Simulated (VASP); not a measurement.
Level of theory: LDA (Ceperley-Alder, Perdew-Zunger), VASP's LDA PAW potentials (set 64) (plane waves; VASP).

VASP input:

File KPOINTS:
```
Automatic mesh
0
G
 6 6 5
0 0 0
```

INCAR:
```
# general
SYSTEM =K2PtC2
PREC   =Accurate
ENCUT  =400
LREAL  =.False.
LASPH  =.True.

# electronic loop
EDIFF  =1E-6
NELM   =100
ALGO   =Normal
LMAXMIX=6

# smearing
ISMEAR =-1
SIGMA  =0.01

# ions
ISIF   =2

# output
LWAVE  =.False.
LCHARG =.False.
```

### POSCAR
```
K2PtC2
1
    5.1383400000     0.0000000000     0.0000000000
   -2.5691700000     4.4499330000     0.0000000000
    0.0000000000     0.0000000000     5.1945400000
K Pt C
2 1 2
Direct
  0.3333330000   0.6666670000   0.7782400000
  0.6666670000   0.3333330000   0.2217600000
  0.0000000000   0.0000000000   0.5000000000
  0.0000000000   0.0000000000   0.8778900000
  0.0000000000   0.0000000000   0.1221100000
```

POTCAR, in this order: K_sv Pt C (LDA.64 set). Program: vasp_std.

Task: What will the output report for the number of irreducible k-points (NKPTS), largest plane-wave count, number of space-group operations, FFT grid (NGX, NGY, NGZ)?

Result: 
- number of irreducible k-points (NKPTS) = 27
- largest plane-wave count = 2177
- number of space-group operations = 12
- FFT grid (NGX, NGY, NGZ) = 36 × 36 × 36

The structure comes from a computed database's K2PtC2 entry (P-3m1); how it stands against other phases isn't given here. The cell was not relaxed at this level.
